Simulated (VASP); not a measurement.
Method: PBE GGA, VASP's PBE PAW potentials (set 64) (plane waves; VASP).

The input files of a VASP run:

### KPOINTS
```
Automatic mesh
0
Gamma
7 7 2
0 0 0
```

POSCAR:
```
MnAs
1
    3.5399740000     0.0000000000     0.0000000000
   -1.7699870000     3.0657070000     0.0000000000
    0.0000000000     0.0000000000    11.9425490000
Mn As
4 4
Direct
  0.3333330000   0.6666670000   0.1250000000
  0.6666670000   0.3333330000   0.6250000000
  0.6666670000   0.3333330000   0.8750000000
  0.3333330000   0.6666670000   0.3750000000
  0.0000000000   0.0000000000   0.0000000000
  0.0000000000   0.0000000000   0.5000000000
  0.3333330000   0.6666670000   0.7500000000
  0.6666670000   0.3333330000   0.2500000000
```

### INCAR
```
SYSTEM = MnAs
PREC = Accurate
ENCUT = 270
EDIFF = 1E-6
NELM = 100
ALGO = Normal
LREAL = .FALSE.
LASPH = .TRUE.
ISMEAR = 0
SIGMA = 0.272
GGA = PE
LMAXMIX = 4
LWAVE = .FALSE.
LCHARG = .FALSE.
ISIF = 2
ISPIN = 2
MAGMOM = 4.0 4.0 4.0 4.0 0.0 0.0 0.0 0.0
LORBIT = 11
```

POTCAR, in this order: Mn_pv As (PBE.64 set). Program: vasp_std.

At this cut-off the stress carries a Pulay error, which pulls relaxed volumes low. The moments were started parallel, and other spin orders were not tried in this run.

Question: What does the run give for the energy per atom (σ→0), cell moment, pressure, band gap (on the k-mesh)?

Answer: 
```json
{
  "energy per atom (σ→0)": "-670.5 kJ/mol-atom",
  "cell_moment": "12.71 μB",
  "band gap (on the k-mesh)": "none (metal, semimetal or under 0.01 eV)",
  "pressure": "-18.6 kbar"
}
```

File OSZICAR:
```
...
DAV:  12    -0.557048518529E+02   -0.10251E-02   -0.39216E-03  3654   0.284E-01    0.149E-01
DAV:  13    -0.557048802374E+02   -0.28384E-04   -0.27989E-04  4039   0.884E-02    0.659E-02
DAV:  14    -0.557049876518E+02   -0.10741E-03   -0.12640E-04  3445   0.420E-02    0.452E-02
DAV:  15    -0.557050029318E+02   -0.15280E-04   -0.10036E-05  3418   0.156E-02    0.273E-02
DAV:  16    -0.557050050015E+02   -0.20697E-05   -0.50505E-06  3155   0.979E-03    0.183E-02
DAV:  17    -0.557050072422E+02   -0.22407E-05   -0.35317E-06  2444   0.106E-02    0.627E-03
DAV:  18    -0.557050074033E+02   -0.16104E-06   -0.12390E-06  1835   0.521E-03
   1 F= -.55705007E+02 E0= -.55590992E+02  d E =-.228030E+00  mag=    12.7092
```

The structure was generated: MnAs was put into an ordered model structure, which need not be its known phase. The cell was not relaxed at this level. The run is one of a series of settings (ENCUT = 270 against the base run), some of them coarse on purpose.
